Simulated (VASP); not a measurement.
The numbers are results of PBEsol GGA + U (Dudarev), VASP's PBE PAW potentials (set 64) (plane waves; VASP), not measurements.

Input for VASP

INCAR:
```
# general
SYSTEM    =  HoBi2BrO4
PREC      =  Accurate
ENCUT     =  400   # plane-wave cut-off (eV)
LREAL     =  F
LASPH     =  T

# electronic loop
EDIFF     =  1E-6   # SCF stop (eV)
NELM      =  100   # most electronic steps
ALGO      =  Normal
LMAXMIX   =  6   # l cut-off of mixed one-centre charges

# smearing
ISMEAR    =  -1   # Fermi-Dirac
SIGMA     =  0.05

# functional
GGA       =  PS   # PBEsol

# spin
ISPIN     =  2

# DFT+U
LDAU      =  T
LDAUTYPE  =  2
LDAUL     =  3 -1 -1 -1
LDAUU     =  6.0 0 0 0
LDAUJ     =  0 0 0 0

# ions
ISIF      =  2

# output
LWAVE     =  F
LCHARG    =  F
LORBIT    =  11
```

KPOINTS:
```
Automatic mesh
0
Gamma
3 3 2
0 0 0
```

POSCAR:
```
HoBi2BrO4
1
    3.9055500000     0.0000000000     0.0000000000
    0.0000000000     3.9055500000     0.0000000000
    0.0000000000     0.0000000000     9.3399700000
Ho Bi Br O
1 2 1 4
Direct
  0.0000000000   0.0000000000   0.0000000000
  0.5000000000   0.5000000000   0.2675300000
  0.5000000000   0.5000000000   0.7324700000
  0.0000000000   0.0000000000   0.5000000000
  0.0000000000   0.5000000000   0.1468200000
  0.0000000000   0.5000000000   0.8531800000
  0.5000000000   0.0000000000   0.1468200000
  0.5000000000   0.0000000000   0.8531800000
```

POTCAR, in this order: Ho Bi_d Br O (PBE.64 set). Program: vasp_std. The INCAR's line for the spin-polarised start is left out here.

The resulting files:

**OSZICAR**
```
...
DAV:  12    -0.502103839790E+02    0.10993E+01   -0.10474E+01  2189   0.546E+01    0.597E+01
DAV:  13    -0.519169298118E+02   -0.17065E+01   -0.10388E+00  1956   0.383E+01    0.517E+01
DAV:  14    -0.503515135220E+02    0.15654E+01   -0.66947E-01  2010   0.444E+01    0.502E+01
DAV:  15    -0.510673577122E+02   -0.71584E+00   -0.67065E+00  2050   0.398E+01    0.614E+01
DAV:  16    -0.502173126099E+02    0.85005E+00   -0.64118E+00  1875   0.126E+02    0.622E+01
DAV:  17    -0.499526615944E+02    0.26465E+00   -0.28760E-01  2184   0.120E+01    0.636E+01
DAV:  18    -0.499685563248E+02   -0.15895E-01   -0.66598E-02  2127   0.330E+00    0.628E+01
DAV:  19    -0.499414437686E+02    0.27113E-01   -0.96457E-03  2125   0.612E+00    0.642E+01
DAV:  20    -0.500608499163E+02   -0.11941E+00   -0.73760E-03  2093   0.371E+00    0.641E+01
DAV:  21    -0.499343658259E+02    0.12648E+00   -0.31202E-03  1917   0.306E+00    0.643E+01
DAV:  22    -0.496466050788E+02    0.28776E+00   -0.14599E-02  1778   0.509E+00    0.650E+01
DAV:  23    -0.458740489466E+02    0.37726E+01   -0.17578E+00  1733   0.491E+01    0.768E+01
DAV:  24    -0.443751275705E+02    0.14989E+01   -0.13317E+01  2188   0.194E+01    0.886E+01
DAV:  25    -0.461818033595E+02   -0.18067E+01   -0.46772E-01  2316   0.124E+01    0.875E+01
DAV:  26    -0.463943955725E+02   -0.21259E+00   -0.45244E-02  2219   0.524E+00    0.869E+01
DAV:  27    -0.467624862979E+02   -0.36809E+00   -0.65930E-02  2003   0.725E+00    0.877E+01
DAV:  28    -0.465892554761E+02    0.17323E+00   -0.76794E-02  2175   0.599E+00    0.897E+01
DAV:  29    -0.489943362725E+02   -0.24051E+01   -0.78350E-02  1904   0.133E+01    0.840E+01
DAV:  30    -0.491026391554E+02   -0.10830E+00   -0.28179E-01  1786   0.259E+01    0.877E+01
DAV:  31    -0.492906973472E+02   -0.18806E+00   -0.32660E-01  2276   0.214E+01    0.908E+01
DAV:  32    -0.494775401231E+02   -0.18684E+00   -0.13513E-01  1972   0.333E+00    0.899E+01
DAV:  33    -0.495195551877E+02   -0.42015E-01   -0.20313E-02  2255   0.595E+00    0.901E+01
DAV:  34    -0.495054750831E+02    0.14080E-01   -0.14127E-02  2106   0.318E+00    0.926E+01
DAV:  35    -0.494871876260E+02    0.18287E-01   -0.57256E-03  2308   0.141E+00    0.918E+01
DAV:  36    -0.492740846754E+02    0.21310E+00   -0.92949E-03  1932   0.553E+00    0.933E+01
DAV:  37    -0.495317642276E+02   -0.25768E+00   -0.27240E-02  1866   0.136E+01    0.868E+01
DAV:  38    -0.503714997872E+02   -0.83974E+00   -0.42184E-01  1975   0.304E+01    0.706E+01
DAV:  39    -0.504455437653E+02   -0.74044E-01   -0.22154E-01  2216   0.763E+00    0.649E+01
DAV:  40    -0.507469464833E+02   -0.30140E+00   -0.47058E-02  2205   0.378E+00    0.632E+01
DAV:  41    -0.510340383306E+02   -0.28709E+00   -0.97110E-03  2072   0.627E+00    0.611E+01
DAV:  42    -0.504298897902E+02    0.60415E+00   -0.34829E-02  2058   0.867E+00    0.631E+01
DAV:  43    -0.502827146220E+02    0.14718E+00   -0.24120E-01  1745   0.318E+01    0.581E+01
DAV:  44    -0.528030092127E+02   -0.25203E+01   -0.27534E+00  1955   0.570E+01    0.345E+01
DAV:  45    -0.537765066375E+02   -0.97350E+00   -0.26821E+00  2208   0.189E+01    0.288E+01
DAV:  46    -0.538454978257E+02   -0.68991E-01   -0.52743E-01  2055   0.278E+00    0.275E+01
DAV:  47    -0.538595099118E+02   -0.14012E-01   -0.31717E-02  2189   0.793E-01    0.272E+01
DAV:  48    -0.538892239074E+02   -0.29714E-01   -0.90541E-03  2237   0.860E-01    0.273E+01
DAV:  49    -0.540914404857E+02   -0.20222E+00   -0.24302E-02  1783   0.435E+00    0.289E+01
DAV:  50    -0.540575345353E+02    0.33906E-01   -0.39426E-02  2146   0.150E+00    0.270E+01
DAV:  51    -0.524324066748E+02    0.16251E+01   -0.36883E+00  1809   0.378E+01    0.339E+01
DAV:  52    -0.530426424559E+02   -0.61024E+00   -0.25803E-01  2023   0.114E+01    0.234E+01
DAV:  53    -0.534327770054E+02   -0.39013E+00   -0.66537E-02  1852   0.155E+01    0.209E+01
DAV:  54    -0.533847716100E+02    0.48005E-01   -0.23996E-01  1966   0.166E+01    0.141E+01
DAV:  55    -0.532261921738E+02    0.15858E+00   -0.15761E-01  1811   0.126E+01    0.207E+01
DAV:  56    -0.524069980594E+02    0.81919E+00   -0.93590E-01  1811   0.357E+01    0.393E+01
DAV:  57    -0.522649268972E+02    0.14207E+00   -0.29729E-01  1860   0.154E+01    0.379E+01
DAV:  58    -0.522476505218E+02    0.17276E-01   -0.81724E-02  2140   0.348E+00    0.341E+01
DAV:  59    -0.522950021032E+02   -0.47352E-01   -0.10729E-02  2179   0.117E+00    0.342E+01
DAV:  60    -0.524133717766E+02   -0.11837E+00   -0.83222E-03  1841   0.397E+00    0.353E+01
DAV:  61    -0.525697021886E+02   -0.15633E+00   -0.72043E-01  1696   0.168E+01    0.297E+01
DAV:  62    -0.524976397976E+02    0.72062E-01   -0.43394E-02  2007   0.510E+00    0.440E+01
DAV:  63    -0.524784248258E+02    0.19215E-01   -0.23177E-02  2309   0.454E+00    0.498E+01
DAV:  64    -0.521667832700E+02    0.31164E+00   -0.14266E-02  1964   0.305E+00    0.552E+01
DAV:  65    -0.521692875329E+02   -0.25043E-02   -0.47952E-03  1752   0.351E-01    0.542E+01
DAV:  66    -0.521766837975E+02   -0.73963E-02   -0.22512E-02  2012   0.244E+00    0.561E+01
DAV:  67    -0.522370954237E+02   -0.60412E-01   -0.56798E-02  1803   0.466E+00    0.531E+01
DAV:  68    -0.523115467726E+02   -0.74451E-01   -0.23108E-02  2090   0.466E+00    0.531E+01
DAV:  69    -0.523042121540E+02    0.73346E-02   -0.83698E-03  2039   0.740E-01    0.513E+01
DAV:  70    -0.521080476380E+02    0.19616E+00   -0.47046E-03  1964   0.317E+00    0.526E+01
DAV:  71    -0.511538023080E+02    0.95425E+00   -0.53383E+00  1871   0.143E+01    0.649E+01
DAV:  72    -0.511363695426E+02    0.17433E-01   -0.29401E-02  1911   0.257E+00    0.665E+01
DAV:  73    -0.511279403432E+02    0.84292E-02   -0.67372E-03  2161   0.402E-01    0.663E+01
DAV:  74    -0.511864668815E+02   -0.58527E-01   -0.15284E-03  1998   0.147E+00    0.658E+01
DAV:  75    -0.511779851483E+02    0.84817E-02   -0.42984E-04  2146   0.256E-01    0.659E+01
DAV:  76    -0.515642978863E+02   -0.38631E+00   -0.37363E-02  1786   0.632E+00    0.618E+01
DAV:  77    -0.516871303713E+02   -0.12283E+00   -0.22611E-02  2145   0.318E+00    0.623E+01
DAV:  78    -0.517728788414E+02   -0.85748E-01   -0.83257E-03  2254   0.205E+00    0.613E+01
DAV:  79    -0.519158637159E+02   -0.14298E+00   -0.30887E-02  1935   0.888E+00    0.638E+01
DAV:  80    -0.519039205820E+02    0.11943E-01   -0.18135E-02  2108   0.131E+00    0.666E+01
DAV:  81    -0.525727055978E+02   -0.66879E+00   -0.36265E+00  1758   0.136E+01    0.458E+01
DAV:  82    -0.528974106157E+02   -0.32471E+00   -0.34139E-02  1934   0.536E+00    0.420E+01
DAV:  83    -0.530335994958E+02   -0.13619E+00   -0.72067E-02  1929   0.109E+01    0.391E+01
DAV:  84    -0.530026744893E+02    0.30925E-01   -0.18638E-01  1864   0.136E+01    0.375E+01
DAV:  85    -0.531528901019E+02   -0.15022E+00   -0.13529E-01  2207   0.820E+00    0.304E+01
DAV:  86    -0.531421567034E+02    0.10733E-01   -0.57422E-02  2238   0.494E+00    0.285E+01
DAV:  87    -0.532109362057E+02   -0.68780E-01   -0.25457E-02  2239   0.610E+00    0.260E+01
DAV:  88    -0.532197933859E+02   -0.88572E-02   -0.27702E-02  2126   0.611E+00    0.251E+01
DAV:  89    -0.532220475757E+02   -0.22542E-02   -0.26917E-02  2174   0.650E+00    0.270E+01
DAV:  90    -0.532370484931E+02   -0.15001E-01   -0.28623E-02  2091   0.758E+00    0.279E+01
DAV:  91    -0.532456921173E+02   -0.86436E-02   -0.11670E-01  1760   0.199E+01    0.165E+01
DAV:  92    -0.532666020565E+02   -0.20910E-01   -0.96693E-02  2087   0.103E+01    0.107E+01
DAV:  93    -0.532950635951E+02   -0.28462E-01   -0.64491E-02  2122   0.832E+00    0.121E+01
DAV:  94    -0.532907677423E+02    0.42959E-02   -0.25888E-02  2095   0.204E+00    0.140E+01
DAV:  95    -0.532933799967E+02   -0.26123E-02   -0.38766E-03  2365   0.806E-01    0.146E+01
DAV:  96    -0.532944060287E+02   -0.10260E-02   -0.70378E-03  1826   0.455E+00    0.118E+01
DAV:  97    -0.532934022988E+02    0.10037E-02   -0.24485E-03  1927   0.563E-01    0.121E+01
DAV:  98    -0.532936577929E+02   -0.25549E-03   -0.40618E-04  2325   0.137E-01    0.124E+01
DAV:  99    -0.532932828694E+02    0.37492E-03   -0.30815E-05  1989   0.862E-02    0.124E+01
DAV: 100    -0.532933565784E+02   -0.73709E-04   -0.10008E-05  1683   0.323E-02
   1 F= -.53293357E+02 E0= -.53293356E+02  d E =-.433795E-06  mag=     4.0632
```

**OUTCAR**
```
------------------------ aborting loop EDIFF was not reached (unconverged)  ----------------------------
  FORCE on cell =-STRESS in cart. coord.  units (eV):
  Direction    XX          YY          ZZ          XY          YZ          ZX
  --------------------------------------------------------------------------------------
  Total       -0.1984801     -0.1984801      0.7993686      0.0000000      0.0000000     -0.0000000
  in kB       -2.2321210     -2.2321210      8.9897536      0.0000000      0.0000000     -0.0000000
  external PRESSURE =       1.5085039 kB  Pullay stress =       0.0000000 kB
  volume of cell :      142.47
      direct lattice vectors                 reciprocal lattice vectors
     3.905550000  0.000000000  0.000000000     0.256045883  0.000000000  0.000000000
     0.000000000  3.905550000  0.000000000     0.000000000  0.256045883  0.000000000
     0.000000000  0.000000000  9.339970000     0.000000000  0.000000000  0.107066725
 POSITION                                       TOTAL-FORCE (eV/Angst)
 -----------------------------------------------------------------------------------
      0.00000      0.00000      0.00000         0.000000      0.000000     -0.000000
      1.95277      1.95277      2.49872         0.000000     -0.000000     -0.117111
      1.95277      1.95277      6.84125        -0.000000      0.000000      0.117111
      0.00000      0.00000      4.66998         0.000000      0.000000     -0.000000
      0.00000      1.95277      1.37129        -0.000000      0.000000     -0.111528
      0.00000      1.95277      7.96868         0.000000      0.000000      0.111528
      1.95277      0.00000      1.37129         0.000000      0.000000     -0.111528
      1.95277      0.00000      7.96868        -0.000000      0.000000      0.111528
 -----------------------------------------------------------------------------------
    total drift:                               -0.000000      0.000000      0.000000
  FREE ENERGIE OF THE ION-ELECTRON SYSTEM (eV)
  ---------------------------------------------------
  free  energy   TOTEN  =       -53.2933565784 eV

  energy  without entropy=      -53.2933561446  energy(sigma->0) =      -53.29335636

 total charge

# of ion       s       p       d       f       tot
--------------------------------------------------
    1        2.063   5.769   0.483  10.019  18.333
    2        1.592   0.933  10.024   0.000  12.549
    3        1.592   0.933  10.024   0.000  12.549
    4        1.601   3.205   0.007   0.000   4.813
    5        1.589   3.428   0.000   0.000   5.017
    6        1.589   3.428   0.000   0.000   5.017
    7        1.589   3.428   0.000   0.000   5.017
    8        1.589   3.428   0.000   0.000   5.017
--------------------------------------------------
tot         13.203  24.552  20.537  10.019  68.310

 magnetization (x)

# of ion       s       p       d       f       tot
--------------------------------------------------
    1        0.003  -0.028   0.019   3.960   3.953
    2       -0.000   0.002  -0.000   0.000   0.002
    3       -0.000   0.002  -0.000   0.000   0.002
    4       -0.000  -0.001   0.000   0.000  -0.001
    5       -0.001  -0.006   0.000   0.000  -0.007
    6       -0.001  -0.006   0.000   0.000  -0.007
    7       -0.001  -0.006   0.000   0.000  -0.007
    8       -0.001  -0.006   0.000   0.000  -0.007
--------------------------------------------------
tot         -0.001  -0.051   0.019   3.960   3.927
```
(Selected blocks of OUTCAR.)

**stdout**
```
...
DAV:  81    -0.525727055978E+02   -0.66879E+00   -0.36265E+00  1758   0.136E+01    0.458E+01
DAV:  82    -0.528974106157E+02   -0.32471E+00   -0.34139E-02  1934   0.536E+00    0.420E+01
DAV:  83    -0.530335994958E+02   -0.13619E+00   -0.72067E-02  1929   0.109E+01    0.391E+01
DAV:  84    -0.530026744893E+02    0.30925E-01   -0.18638E-01  1864   0.136E+01    0.375E+01
DAV:  85    -0.531528901019E+02   -0.15022E+00   -0.13529E-01  2207   0.820E+00    0.304E+01
DAV:  86    -0.531421567034E+02    0.10733E-01   -0.57422E-02  2238   0.494E+00    0.285E+01
DAV:  87    -0.532109362057E+02   -0.68780E-01   -0.25457E-02  2239   0.610E+00    0.260E+01
DAV:  88    -0.532197933859E+02   -0.88572E-02   -0.27702E-02  2126   0.611E+00    0.251E+01
DAV:  89    -0.532220475757E+02   -0.22542E-02   -0.26917E-02  2174   0.650E+00    0.270E+01
DAV:  90    -0.532370484931E+02   -0.15001E-01   -0.28623E-02  2091   0.758E+00    0.279E+01
DAV:  91    -0.532456921173E+02   -0.86436E-02   -0.11670E-01  1760   0.199E+01    0.165E+01
DAV:  92    -0.532666020565E+02   -0.20910E-01   -0.96693E-02  2087   0.103E+01    0.107E+01
DAV:  93    -0.532950635951E+02   -0.28462E-01   -0.64491E-02  2122   0.832E+00    0.121E+01
DAV:  94    -0.532907677423E+02    0.42959E-02   -0.25888E-02  2095   0.204E+00    0.140E+01
DAV:  95    -0.532933799967E+02   -0.26123E-02   -0.38766E-03  2365   0.806E-01    0.146E+01
DAV:  96    -0.532944060287E+02   -0.10260E-02   -0.70378E-03  1826   0.455E+00    0.118E+01
DAV:  97    -0.532934022988E+02    0.10037E-02   -0.24485E-03  1927   0.563E-01    0.121E+01
DAV:  98    -0.532936577929E+02   -0.25549E-03   -0.40618E-04  2325   0.137E-01    0.124E+01
DAV:  99    -0.532932828694E+02    0.37492E-03   -0.30815E-05  1989   0.862E-02    0.124E+01
DAV: 100    -0.532933565784E+02   -0.73709E-04   -0.10008E-05  1683   0.323E-02

 -----------------------------------------------------------------------------
|                                                                             |
|           W    W    AA    RRRRR   N    N  II  N    N   GGGG   !!!           |
|           W    W   A  A   R    R  NN   N  II  NN   N  G    G  !!!           |
|           W    W  A    A  R    R  N N  N  II  N N  N  G       !!!           |
|           W WW W  AAAAAA  RRRRR   N  N N  II  N  N N  G  GGG   !            |
|           WW  WW  A    A  R   R   N   NN  II  N   NN  G    G                |
|           W    W  A    A  R    R  N    N  II  N    N   GGGG   !!!           |
|                                                                             |
|     The electronic self-consistency was not achieved in the given           |
|     number of steps (NELM). The forces and other quantities evaluated       |
|     might not be reliable so examine the results carefully. If you find     |
|     spurious results, we suggest increasing NELM, if you were close to      |
|     convergence or switching to a different ALGO or adjusting the           |
|     density mixing parameters otherwise.                                    |
|                                                                             |
 -----------------------------------------------------------------------------

   1 F= -.53293357E+02 E0= -.53293356E+02  d E =-.433795E-06  mag=     4.0632
```

The run did not converge; its last values are not results.

At this cut-off the stress carries a Pulay error, which pulls relaxed volumes low. The run has a spin-polarised start. Other spin orders were not tried in this run.

The structure comes from a computed database's HoBi2BrO4 entry; how it stands against other phases isn't given here. The cell was not relaxed at this level. The k-mesh is coarse (spacing up to 0.54 per Å, 2π included), so the numbers may not be converged in it. The run is one of a series of settings (LDAU = .TRUE., LDAUJ = 0 0 0 0, LDAUL = 3 -1 -1 -1, LDAUTYPE = 2, LDAUU = 6.0 0 0 0 against the base run), some of them coarse on purpose.
